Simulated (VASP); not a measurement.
Level of theory: PBE GGA, VASP's PBE PAW potentials (set 64) (plane waves; VASP).

The input files of a VASP run:

**INCAR**
```
# general
SYSTEM  = Au
PREC    = Accurate
ENCUT   = 400
LREAL   = Auto
LASPH   = .True.

# electronic loop
EDIFF   = 1E-6
NELM    = 100
ALGO    = Normal
LMAXMIX = 6

# smearing
ISMEAR  = 1
SIGMA   = 0.1

# functional
GGA     = PE

# ions
ISIF    = 2

# output
LWAVE   = .False.
LCHARG  = .False.
```

### KPOINTS
```
Automatic mesh
0
Gamma
14 14 14
0 0 0
```

### POSCAR
```
Au
1
    0.0000000000     2.0117210000     2.0214100000
    2.0709820000     0.0000000000     2.0214100000
    2.0709820000     2.0117210000     0.0000000000
Au
1
Direct
  0.0000000000   0.0000000000   0.0000000000
```

POTCAR, in this order: Au (PBE.64 set). Program: vasp_std.

Output of the run:

**OSZICAR**
```
       N       E                     dE             d eps       ncg     rms          rms(c)
DAV:   1     0.306537239774E+02    0.30654E+02   -0.50233E+03  9392   0.867E+02
DAV:   2    -0.321177822797E+01   -0.33866E+02   -0.31474E+02  8022   0.169E+02
DAV:   3    -0.344942379888E+01   -0.23765E+00   -0.23744E+00  8908   0.146E+01
DAV:   4    -0.345003369302E+01   -0.60989E-03   -0.60988E-03  8563   0.780E-01
DAV:   5    -0.345003742214E+01   -0.37291E-05   -0.37292E-05  8450   0.581E-02    0.977E+00
DAV:   6    -0.320634539437E+01    0.24369E+00   -0.76072E-01  7842   0.861E+00    0.615E+00
DAV:   7    -0.318580774524E+01    0.20538E-01   -0.85266E-02  8247   0.286E+00    0.277E+00
DAV:   8    -0.318350693465E+01    0.23008E-02   -0.21724E-03  8113   0.477E-01    0.240E-01
DAV:   9    -0.318349896469E+01    0.79700E-05   -0.64233E-06  8523   0.286E-02    0.170E-02
DAV:  10    -0.318350449399E+01   -0.55293E-05   -0.22858E-06  8481   0.189E-02    0.178E-03
DAV:  11    -0.318350452349E+01   -0.29501E-07   -0.33860E-08  3987   0.178E-03
   1 F= -.31835045E+01 E0= -.31835208E+01  d E =0.487579E-04
```

**OUTCAR**
```
------------------------ aborting loop because EDIFF is reached ----------------------------------------
  FORCE on cell =-STRESS in cart. coord.  units (eV):
  Direction    XX          YY          ZZ          XY          YZ          ZX
  --------------------------------------------------------------------------------------
  Total        1.0607710      1.1539293      1.1425223      0.0000000      0.0000000      0.0000000
  in kB      100.9029233    109.7643528    108.6792901      0.0000000      0.0000000      0.0000000
  external PRESSURE =     106.4488554 kB  Pullay stress =       0.0000000 kB
  volume of cell :       16.84
      direct lattice vectors                 reciprocal lattice vectors
     0.000000000  2.011721000  2.021410000    -0.241431360  0.248543411  0.247352096
     2.070982000  0.000000000  2.021410000     0.241431360 -0.248543411  0.247352096
     2.070982000  2.011721000  0.000000000     0.241431360  0.248543411 -0.247352096
 POSITION                                       TOTAL-FORCE (eV/Angst)
 -----------------------------------------------------------------------------------
      0.00000      0.00000      0.00000        -0.000000      0.000000      0.000000
 -----------------------------------------------------------------------------------
    total drift:                                0.000000     -0.000000      0.000000
  FREE ENERGIE OF THE ION-ELECTRON SYSTEM (eV)
  ---------------------------------------------------
  free  energy   TOTEN  =        -3.1835045235 eV

  energy  without entropy=       -3.1835532814  energy(sigma->0) =       -3.18352078
```
(Selected blocks of OUTCAR.)

File OUTCAR:
```
 val. band max:        9.6187199492   @ k =  -0.1429   0.3571   0.2143

 cond. band min:       9.6375746807   @ k =   0.3571   0.5000   0.1429


 Fermi energy:         9.6331915591

 k-point     1 :       0.0000    0.0000    0.0000
  band No.  band energies     occupation
      1      -0.3101      2.00000
      2       4.7515      2.00000
      3       4.9773      2.00000
      4       5.0187      2.00000
      5       6.3213      2.00000
      6       6.5916      2.00000
      7      24.1874      0.00000
      8      27.9366      0.00000
      9      28.3658      0.00000

 k-point     2 :       0.0714    0.0000    0.0000
  band No.  band energies     occupation
      1      -0.1304      2.00000
      2       4.7651      2.00000
      3       4.9821      2.00000
      4       5.0644      2.00000
      5       6.3000      2.00000
      6       6.5577      2.00000
      7      24.3997      0.00000
      8      27.1327      0.00000
      9      28.3218      0.00000

 k-point     3 :       0.1429    0.0000    0.0000
  band No.  band energies     occupation
      1       0.3832      2.00000
      2       4.7035      2.00000
      3       5.0540      2.00000
      4       5.2076      2.00000
      5       6.2882      2.00000
      6       6.5002      2.00000
      7      24.5581      0.00000
      8      25.3547      0.00000
      9      28.8983      0.00000

 k-point     4 :       0.2143    0.0000    0.0000
  band No.  band energies     occupation
      1       1.1256      2.00000
      2       4.6730      2.00000
      3       5.1116      2.00000
      4       5.3128      2.00000
      5       6.4294      2.00000
      6       6.5538      2.00000
      7      22.2937      0.00000
      8      25.3943      0.00000
      9      29.5742      0.00000

 k-point     5 :       0.2857   -0.0000    0.0000
  band No.  band energies     occupation
      1       1.8275      2.00000
      2       5.0252      2.00000
      3       5.0381      2.00000
...
```

Unless said otherwise, spin-orbit coupling is left out, though it shifts the bands of the heavy elements here.

The crystal is fcc Au with its lattice strained to face-centred orthorhombic (Fmmm). The cell was not relaxed at this level. The run is one of a series of settings (LREAL = Auto against the base run), some of them coarse on purpose.
